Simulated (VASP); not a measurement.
# NdNi2Sb2 in VASP: single point with PBE

Aim: the single point of NdNi2Sb2 with PBE.

Everything below comes from runs of VASP 6.6.1. Logs are shortened: lines on timing, memory, paths and dates and some standing lists are left out, and cuts for length are marked.

## 1. The structure

The cell holds a slab with vacuum, 5 atoms: a = 5.943 Å, b = 6.000 Å, c = 10.604 Å, α = 90.00°, β = 90.00°, γ = 62.19°.

The cell was built by a generator and needn't be a form met in nature.

## 2. Single point, PBE, collinear spin, twin_end start

Contents of INCAR:

```
  ALGO = Normal
  EDIFF = 1E-6
  ENCUT = 520
  GGA = PE
  ISIF = 2
  ISMEAR = 0
  ISPIN = 2
  LASPH = T
  LCHARG = F
  LMAXMIX = 6
  LORBIT = 11
  LREAL = F
  LWAVE = F
  MAGMOM = -0.01 -0.01 3.93 -0.02 0.02
  NBANDS = 34
  NELM = 150
  PREC = Accurate
  SIGMA = 0.211
```

Contents of KPOINTS:

```
Automatic mesh
0
Gamma
  4 4 1
  0.5 0 0
```

Contents of POSCAR:

```
NdNi2Sb2
1.0
   -5.9434900000      0.0000000000      0.0000000000
   -2.7994090000      5.3069750000      0.0000000000
    0.0000000000      0.0000000000    -10.6042280000
Sb Nd Ni
2 1 2
Direct
    0.7633350000      0.7459280000      0.9085570000
    0.5320910000      0.4845930000      0.9309150000
    0.1299040000      0.1143060000      0.9436080000
    0.1325660000      0.6599100000      0.7889270000
    0.6127200000      0.1257720000      0.7760360000
```

Potentials or basis: VASP PAW PBE potentials, release 64 (Sb, Nd, Ni).

Launch:

```bash
$ cat potpaw_PBE.64/Sb/POTCAR potpaw_PBE.64/Nd/POTCAR potpaw_PBE.64/Ni/POTCAR > POTCAR
$ mpirun -np 1 vasp_std > vasp.out
```

OUTCAR:

```text
EDIFF = 1E-6
   ENCUT = 520
   GGA = PE
   ISIF = 2
   ISMEAR = 0
   ISPIN = 2
   LASPH = T
   LORBIT = 11
   LREAL = F
   NELM = 150
   PREC = Accurate

 ion  position               nearest neighbor table
   1  0.763  0.746  0.909-   4 2.37   5 2.46   2 2.53   3 3.38   3 3.40
   2  0.532  0.485  0.931-   1 2.53   5 2.57   4 2.58   3 3.20   3 3.40
   3  0.130  0.114  0.944-   4 3.18   2 3.20   1 3.38   1 3.40   2 3.40
   4  0.133  0.660  0.789-   1 2.37   2 2.58   5 3.05   3 3.18
   5  0.613  0.126  0.776-   1 2.46   2 2.57   4 3.05

  LATTYP: Found a simple monoclinic cell.
 ALAT       =     5.9434900000
 B/A-ratio  =     1.7841752909
 C/A-ratio  =     1.0095173374
 COS(beta)  =    -0.4665637965

  Lattice vectors:

 A1 = (  -5.9434900000,   0.0000000000,   0.0000000000)
 A2 = (   0.0000000000,   0.0000000000, -10.6042280000)
 A3 = (   2.7994090000,  -5.3069750000,   0.0000000000)

Analysis of symmetry for initial positions (statically):
=====================================================================
 Subroutine PRICEL returns:
 Original cell was already a primitive cell.

 Routine SETGRP: Setting up the symmetry group for a
 simple monoclinic supercell.

 Subroutine GETGRP returns: Found  1 space group operations
 (whereof  1 operations were pure point group operations)
 out of a pool of  4 trial point group operations.

The static configuration has the point symmetry C_1 .

Analysis of symmetry for dynamics (positions and initial velocities):
=====================================================================
 Subroutine PRICEL returns:
 Original cell was already a primitive cell.

 Routine SETGRP: Setting up the symmetry group for a
 simple monoclinic supercell.

 Subroutine GETGRP returns: Found  1 space group operations
 (whereof  1 operations were pure point group operations)
 out of a pool of  4 trial point group operations.

The dynamic configuration has the point symmetry C_1 .

Analysis of structural, dynamic, and magnetic symmetry:
=====================================================================
 Subroutine PRICEL returns:
 Original cell was already a primitive cell.

 Routine SETGRP: Setting up the symmetry group for a
 simple monoclinic supercell.

[... 122 lines left out ...]
   LEPSILON=     F    determine dielectric tensor
   LRPA    =     F    only Hartree local field effects (RPA)
 spin polarized calculation
 Gauss-broadening in eV      SIGMA  =   0.21
  energy-cutoff  :      520.00
  volume of cell :      334.48
 maximum number of plane-waves:      9026
 NGX is ok and might be reduce to    48
   NGX = 23   NGY = 23   NGZ = 39

 number of electron      43.9999999 magnetization       3.6525004

 Free energy of the ion-electron system (eV)
  ---------------------------------------------------
  ext. energy  EPLUGINS =         0.00000000
  ---------------------------------------------------
  free energy    TOTEN  =       -22.99354215 eV

  energy without entropy =      -22.54483030  energy(sigma->0) =      -22.76918623

 E-fermi :   0.1945     XC(G=0):  -4.9416

 val. band max:        0.1941026307   @ k =   0.1250   0.5000   0.0000
 cond. band min:       0.1957018262   @ k =  -0.1250   0.2500   0.0000
 fundamental gap:      0.0015991955
 Fermi energy:         0.1944746344

 spin component 1

 k-point     1 :       0.1250    0.0000    0.0000
  band No.  band energies     occupation
      1     -37.6164      1.00000
      2     -19.0076      1.00000
      3     -18.9285      1.00000
      4     -18.8712      1.00000
      5     -10.9816      1.00000
      6      -7.5076      1.00000
[... 285 lines left out ...]
     33       2.5243      0.00000
     34       2.7800      0.00000
 Fermi energy:         0.1944746344

 spin component 2

 k-point     1 :       0.1250    0.0000    0.0000
  band No.  band energies     occupation
      1     -35.9362      1.00000
      2     -17.7270      1.00000
      3     -17.6921      1.00000
      4     -17.6046      1.00000
      5     -10.9734      1.00000
      6      -7.5129      1.00000
[... 285 lines left out ...]
     33       2.8608      0.00000
     34       3.2875      0.00000

------------------------ aborting loop because EDIFF is reached ----------------------------------------

  FORCE on cell =-STRESS in cart. coord.  units (eV):
  Direction    XX          YY          ZZ          XY          YZ          ZX
  --------------------------------------------------------------------------------------
  -------------------------------------------------------------------------------------
  Total        3.1108693     -1.4797384     -1.7865239     -3.5765624      0.5477344     -1.8227591
  in kB       14.9013191     -7.0880684     -8.5575957    -17.1320270      2.6236925     -8.7311657
  external PRESSURE =      -0.2481150 kB  Pullay stress =       0.0000000 kB

 VOLUME and BASIS-vectors are now :
 -----------------------------------------------------------------------------
  energy-cutoff  :      520.00
  volume of cell :      334.48
      direct lattice vectors                 reciprocal lattice vectors
    -5.943490000  0.000000000  0.000000000    -0.168251314 -0.088751924  0.000000000
    -2.799409000  5.306975000  0.000000000     0.000000000  0.188431263  0.000000000
     0.000000000  0.000000000-10.604228000     0.000000000  0.000000000 -0.094302009

 POSITION                                       TOTAL-FORCE (eV/Angst)
 -----------------------------------------------------------------------------------
     -6.62503      3.95862     -9.63455        -2.472574      2.149955      0.052812
     -4.51905      2.57172     -9.87163         3.459010     -1.808713      0.239765
     -1.09207      0.60662    -10.00623        -0.166909     -0.315703      0.793047
     -2.63526      3.50213     -8.36596        -0.649886     -0.283089     -0.339724
     -3.99378      0.66747     -8.22926        -0.169641      0.257551     -0.745900
 -----------------------------------------------------------------------------------
    total drift:                                0.000465      0.000734     -0.002495

  FREE ENERGIE OF THE ION-ELECTRON SYSTEM (eV)
  ---------------------------------------------------
  free  energy   TOTEN  =       -22.9935421539 eV

  energy  without entropy=      -22.5448302976  energy(sigma->0) =      -22.76918623

 total charge

# of ion       s       p       d       f       tot
--------------------------------------------------
    1        1.141   1.349   0.062   0.000   2.551
    2        1.149   1.324   0.050   0.000   2.523
    3        1.987   5.482   0.327   3.482  11.278
    4        0.424   0.222   8.476   0.000   9.122
    5        0.409   0.197   8.470   0.000   9.076
--------------------------------------------------
tot          5.109   8.575  17.384   3.482  34.550

 magnetization (x)

# of ion       s       p       d       f       tot
--------------------------------------------------
    1       -0.002  -0.008   0.001   0.000  -0.009
    2       -0.002  -0.012   0.001   0.000  -0.013
    3       -0.012  -0.125   0.059   3.437   3.360
    4       -0.002   0.003  -0.057   0.000  -0.057
    5       -0.003   0.002  -0.037   0.000  -0.038
--------------------------------------------------
tot         -0.022  -0.140  -0.033   3.437   3.243
```

It took 31 min on 1 thread of Intel Xeon Platinum 8488C (Sapphire Rapids), shared host; peak memory 0.67 GiB.

What came out:

| Quantity | Value |
| --- | --- |
| Free energy | -22.9935 eV |
| Largest force | 3.911 eV/Å |
| Band gap on the k mesh | none (metal or under the smearing width) |
| Net moment | 3.65 μB per cell |
| Site moments | Sb -0.01; Nd +3.36; Ni -0.06, -0.04 μB |
| Valence electrons inside the program's atomic spheres | Sb 2.55, 2.52; Nd 11.28; Ni 9.12, 9.08 |

Forces on the atoms (eV/Å):
```
Sb  -2.473  2.150  0.053
Sb   3.459 -1.809  0.240
Nd  -0.167 -0.316  0.793
Ni  -0.650 -0.283 -0.340
Ni  -0.170  0.258 -0.746
```

Levels at points of the mesh, in eV from the Fermi level:
Spin up:
| k point | band 23 | band 24 | band 25 | band 26 | band 27 | band 28 |
| --- | --- | --- | --- | --- | --- | --- |
| (0.12, 0.00, 0.00) | -0.01 | -0.01 | 0.00 | 0.02 | 0.07 | 0.16 |
Spin down:
```csv
k point,band 17,band 18,band 19,band 20,band 21,band 22,band 23,band 24
"(0.12, 0.00, 0.00)",-0.81,-0.70,-0.49,-0.30,0.02,0.64,0.88,1.58
```

Caveat: the magnetic or orbital state may not be the lowest; spin-orbit coupling is left out, which moves the levels of the heavy elements; without U or exact exchange the f levels are misplaced, which can close gaps and shift moments and volumes.
